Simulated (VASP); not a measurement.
Computed with rev-vdW-DF2, VASP's PBE PAW potentials (set 64) (plane waves; VASP).

VASP ran on this input.

### KPOINTS
```
k-points along high-symmetry lines
15
Line-mode
Reciprocal
  0.000000   0.000000   0.000000 ! GAMMA
  0.500000   0.000000   0.500000 ! X

  0.500000   0.000000   0.500000 ! X
  0.625000   0.250000   0.625000 ! U

  0.375000   0.375000   0.750000 ! K
  0.000000   0.000000   0.000000 ! GAMMA

  0.000000   0.000000   0.000000 ! GAMMA
  0.500000   0.500000   0.500000 ! L

  0.500000   0.500000   0.500000 ! L
  0.500000   0.250000   0.750000 ! W

  0.500000   0.250000   0.750000 ! W
  0.500000   0.000000   0.500000 ! X
```

### INCAR
```
AGGAC  =  0.0
ALGO  =  Normal
EDIFF  =  1E-7
ENCUT  =  520
GGA  =  MK
ICHARG  =  11
ISMEAR  =  0
LASPH  =  T
LCHARG  =  F
LMAXMIX  =  4
LORBIT  =  11
LREAL  =  F
LUSE_VDW  =  T
LWAVE  =  F
NELM  =  100
PARAM1  =  0.1234568
PARAM2  =  0.7114
PREC  =  Accurate
SIGMA  =  0.05
SYSTEM  =  YN
ZAB_VDW  =  -1.8867
```

POSCAR:
```
YN
1
   -0.0000000000     2.4405982657     2.4405982657
    2.4405982657     0.0000000000     2.4405982657
    2.4405982657     2.4405982657     0.0000000000
Y N
1 1
Direct
  0.0000000000   0.0000000000   0.0000000000
  0.5000000000   0.5000000000   0.5000000000
```

POTCAR, in this order: Y_sv N (PBE.64 set). Program: vasp_std. Read from the step before: CHGCAR.

What VASP printed:

### OSZICAR
```
       N       E                     dE             d eps       ncg     rms          rms(c)
DAV:   1     0.542294853733E+02    0.54229E+02   -0.87623E+03  2160   0.133E+03
DAV:   2    -0.968428272555E+01   -0.63914E+02   -0.58785E+02  2732   0.247E+02
DAV:   3    -0.127730159288E+02   -0.30887E+01   -0.29256E+01  2972   0.442E+01
DAV:   4    -0.128893783373E+02   -0.11636E+00   -0.11616E+00  2936   0.759E+00
DAV:   5    -0.128916702429E+02   -0.22919E-02   -0.22917E-02  2812   0.893E-01
DAV:   6    -0.128917094984E+02   -0.39256E-04   -0.39254E-04  3048   0.899E-02
DAV:   7    -0.128917098037E+02   -0.30530E-06   -0.30545E-06  2668   0.824E-03
DAV:   8    -0.128917098083E+02   -0.46014E-08   -0.44426E-08  1972   0.827E-04
   1 F= -.12891710E+02 E0= -.12891620E+02  d E =-.179475E-03
```

**OUTCAR**
```
 val. band max:        4.0834586492   @ k =   0.0000   0.0000   0.0000

 cond. band min:       4.2545823262   @ k =   0.5000   0.0000   0.5000



 k-point     1 :       0.0000    0.0000    0.0000
  band No.  band energies     occupation
      1     -36.7115      2.00000
      2     -16.3594      2.00000
      3     -16.3594      2.00000
      4     -16.3594      2.00000
      5      -8.7676      2.00000
      6       4.0835      1.99102
      7       4.0835      1.99102
      8       4.0835      1.99102
      9       7.2084      0.00000
     10       7.2084      0.00000
     11       7.2084      0.00000
     12       8.3347      0.00000

 k-point     2 :       0.0357    0.0000    0.0357
  band No.  band energies     occupation
      1     -36.7095      2.00000
      2     -16.3762      2.00000
      3     -16.3636      2.00000
      4     -16.3636      2.00000
      5      -8.7368      2.00000
      6       3.9013      2.00000
      7       4.0528      1.99950
      8       4.0528      1.99950
      9       7.1456      0.00000
     10       7.2935      0.00000
     11       7.2935      0.00000
     12       8.4258      0.00000

 k-point     3 :       0.0714    0.0000    0.0714
  band No.  band energies     occupation
      1     -36.7036      2.00000
      2     -16.4245      2.00000
      3     -16.3761      2.00000
      4     -16.3761      2.00000
      5      -8.6490      2.00000
      6       3.4529      2.00000
      7       3.9726      2.00000
      8       3.9726      2.00000
      9       6.9692      0.00000
     10       7.5351      0.00000
     11       7.5351      0.00000
     12       8.5936      0.00000

 k-point     4 :       0.1071    0.0000    0.1071
  band No.  band energies     occupation
      1     -36.6940      2.00000
      2     -16.4985      2.00000
      3     -16.3961      2.00000
      4     -16.3961      2.00000
      5      -8.5181      2.00000
      6       2.9055      2.00000
      7       3.8686      2.00000
...
```

The density is held fixed in this step, so its total energy and stress have no physical meaning.

The compound is YN in the rock salt structure. It was relaxed first.
